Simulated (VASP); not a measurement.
Calculation: modified Becke-Johnson potential (mBJ), VASP's PBE PAW potentials (set 64) (plane waves; VASP).

A VASP calculation is set up with these files.

**INCAR**
```
SYSTEM = HgTe
PREC = Accurate
ENCUT = 520
EDIFF = 1E-6
NELM = 200
ALGO = Normal
LREAL = .FALSE.
LASPH = .TRUE.
ISMEAR = 0
SIGMA = 0.05
METAGGA = MBJ
LMIXTAU = .TRUE.
LMAXMIX = 6
LWAVE = .FALSE.
LCHARG = .FALSE.
ISIF = 0
```

**KPOINTS_OPT**
```
k-points along high-symmetry lines
11
Line-mode
Reciprocal
  0.000000   0.000000   0.000000 ! GAMMA
 -0.500000  -0.500000   0.000000 ! X

 -0.500000  -0.500000   0.000000 ! X
 -0.375000  -0.375000   0.250000 ! U

 -0.375000   0.000000   0.375000 ! K
  0.000000   0.000000   0.000000 ! GAMMA

  0.000000   0.000000   0.000000 ! GAMMA
 -0.000000  -0.000000   0.500000 ! L

 -0.000000  -0.000000   0.500000 ! L
 -0.500000  -0.250000   0.250000 ! W

 -0.500000  -0.250000   0.250000 ! W
 -0.500000  -0.500000   0.000000 ! X
```

POSCAR:
```
HgTe
1
    0.0000000000     3.3273268960     3.3273268960
    3.3273268960     0.0000000000     3.3273268960
    3.3273268960     3.3273268960     0.0000000000
Hg Te
1 1
Direct
  0.0000000000   0.0000000000   0.0000000000
  0.2500000000   0.2500000000   0.2500000000
```

### KPOINTS
```
Automatic
0
gamma
 6 6 6
```

POTCAR, in this order: Hg Te (PBE.64 set). Program: vasp_std. Read from the step before: WAVECAR.

Output

File OSZICAR:
```
       N       E                     dE             d eps       ncg     rms          rms(c)
DAV:   1     0.138916106355E+04    0.13892E+04   -0.10401E+00   416   0.127E+01    0.366E+00
DAV:   2     0.138916314281E+04    0.20793E-02   -0.80743E-01   421   0.601E+00    0.319E+00
DAV:   3     0.138931703141E+04    0.15389E+00   -0.76355E-02   426   0.167E+00    0.231E+00
DAV:   4     0.138954641612E+04    0.22938E+00   -0.63196E-01   416   0.567E+00    0.110E+00
DAV:   5     0.138958652271E+04    0.40107E-01   -0.21337E-01   416   0.352E+00    0.369E-01
DAV:   6     0.138961199561E+04    0.25473E-01   -0.14293E-03   456   0.299E-01    0.246E-01
DAV:   7     0.138968161301E+04    0.69617E-01   -0.81446E-03   426   0.620E-01    0.279E-01
DAV:   8     0.138968935125E+04    0.77382E-02   -0.49817E-03   421   0.589E-01    0.922E-02
DAV:   9     0.138970626214E+04    0.16911E-01   -0.40217E-04   446   0.199E-01    0.475E-02
DAV:  10     0.138970387733E+04   -0.23848E-02   -0.29642E-04   451   0.129E-01    0.617E-02
DAV:  11     0.138971602833E+04    0.12151E-01   -0.19621E-04   431   0.104E-01    0.560E-02
DAV:  12     0.138971628015E+04    0.25182E-03   -0.10671E-04   471   0.110E-01    0.102E-02
DAV:  13     0.138971772238E+04    0.14422E-02   -0.10305E-05   441   0.301E-02    0.650E-03
DAV:  14     0.138971678537E+04   -0.93701E-03   -0.83346E-06   431   0.258E-02    0.126E-02
DAV:  15     0.138971735436E+04    0.56899E-03   -0.17569E-06   370   0.131E-02    0.507E-03
DAV:  16     0.138971764108E+04    0.28673E-03   -0.76816E-07   293   0.878E-03    0.140E-03
DAV:  17     0.138971751180E+04   -0.12929E-03   -0.20345E-07   238   0.308E-03    0.192E-03
DAV:  18     0.138971761152E+04    0.99721E-04   -0.15660E-07   243   0.347E-03    0.410E-04
DAV:  19     0.138971760910E+04   -0.24140E-05   -0.19072E-08   208   0.110E-03    0.250E-04
DAV:  20     0.138971762622E+04    0.17115E-04   -0.34914E-09   208   0.516E-04    0.143E-04
DAV:  21     0.138971763707E+04    0.10847E-04   -0.63541E-10   208   0.213E-04    0.120E-04
DAV:  22     0.138971760692E+04   -0.30147E-04   -0.24295E-09   208   0.319E-04    0.109E-04
DAV:  23     0.138971761550E+04    0.85847E-05   -0.57189E-10   208   0.242E-04    0.398E-05
DAV:  24     0.138971761243E+04   -0.30700E-05   -0.70720E-11   208   0.626E-05    0.261E-05
DAV:  25     0.138971761008E+04   -0.23573E-05   -0.26894E-11   208   0.529E-05    0.266E-05
DAV:  26     0.138971760682E+04   -0.32582E-05   -0.28910E-11   208   0.524E-05    0.109E-05
DAV:  27     0.138971760400E+04   -0.28154E-05   -0.19610E-11   208   0.450E-05    0.118E-05
DAV:  28     0.138971760377E+04   -0.23480E-06   -0.78002E-12   208   0.183E-05
   1 F= 0.13897176E+04 E0= 0.13897178E+04  d E =-.357094E-03
       N       E                     dE             ncg
       N       E                     dE             ncg
       N       E                     dE             ncg
       N       E                     dE             ncg
       N       E                     dE             ncg
```

**OUTCAR**
```
------------------------ aborting loop because EDIFF is reached ----------------------------------------
  volume of cell :       73.67
      direct lattice vectors                 reciprocal lattice vectors
     0.000000000  3.327326896  3.327326896    -0.150270778  0.150270778  0.150270778
     3.327326896  0.000000000  3.327326896     0.150270778 -0.150270778  0.150270778
     3.327326896  3.327326896  0.000000000     0.150270778  0.150270778 -0.150270778
 POSITION                                       TOTAL-FORCE (eV/Angst)
 -----------------------------------------------------------------------------------
      0.00000      0.00000      0.00000        -0.000000     -0.000000     -0.000000
      1.66366      1.66366      1.66366         0.000000      0.000000      0.000000
 -----------------------------------------------------------------------------------
    total drift:                                0.000002      0.000002      0.000002
  FREE ENERGIE OF THE ION-ELECTRON SYSTEM (eV)
  ---------------------------------------------------
  free  energy   TOTEN  =      1389.7176037684 eV

  energy  without entropy=     1389.7179608625  energy(sigma->0) =     1389.71778232

     CMBJ =    1.0000

     CMBJA=   -0.0120

     CMBJB=    1.0230

     CMBJE=    0.5000

    CMBJ =    1.2585
```
(Selected blocks of OUTCAR.)

File OUTCAR:
```
 val. band max:        2.4234351175   @ k =   0.0000   0.0000   0.0000

 cond. band min:       3.5872023325   @ k =   0.1667   0.0000   0.0000


 Fermi energy:         2.4386364396

 k-point     1 :       0.0000    0.0000    0.0000
  band No.  band energies     occupation
      1      -8.7395      2.00000
      2      -4.4497      2.00000
      3      -4.4497      2.00000
      4      -4.4496      2.00000
      5      -3.9973      2.00000
      6      -3.9973      2.00000
      7       2.2806      1.99999
      8       2.4234      1.33362
      9       2.4234      1.33362
     10       2.4234      1.33277
     11       7.2397      0.00000
     12       7.2397      0.00000
     13       7.2399      0.00000

 k-point     2 :       0.1667    0.0000    0.0000
  band No.  band energies     occupation
      1      -8.6381      2.00000
      2      -4.4209      2.00000
      3      -4.4209      2.00000
      4      -4.3760      2.00000
      5      -3.9986      2.00000
      6      -3.9986      2.00000
      7       0.5133      2.00000
      8       2.2061      2.00000
      9       2.2062      2.00000
     10       3.5872      0.00000
     11       7.3540      0.00000
     12       7.5557      0.00000
     13       7.5559      0.00000

 k-point     3 :       0.3333    0.0000    0.0000
  band No.  band energies     occupation
      1      -8.4248      2.00000
      2      -4.3691      2.00000
      3      -4.3691      2.00000
      4      -4.0885      2.00000
      5      -3.9923      2.00000
      6      -3.9923      2.00000
      7      -1.2415      2.00000
      8       1.8273      2.00000
      9       1.8274      2.00000
     10       3.7771      0.00000
     11       7.9154      0.00000
     12       7.9155      0.00000
     13       8.7638      0.00000

 k-point     4 :       0.5000    0.0000    0.0000
  band No.  band energies     occupation
      1      -8.3130      2.00000
      2      -4.3474      2.00000
      3      -4.3474      2.00000
...
```

mBJ is a potential without an energy functional, so only the levels count. They show no gap here: the threefold level at Γ (bands 8 to 10) is partly filled and holds the Fermi level. The "val. band max" and "cond. band min" that VASP prints therefore don't bound a band gap. Unless said otherwise, spin-orbit coupling is left out, though it shifts the bands of the heavy elements here.

The compound is HgTe in the zinc blende structure. It was relaxed first, which changed the volume by +9 %. The cell's shape comes from a PBE relaxation.
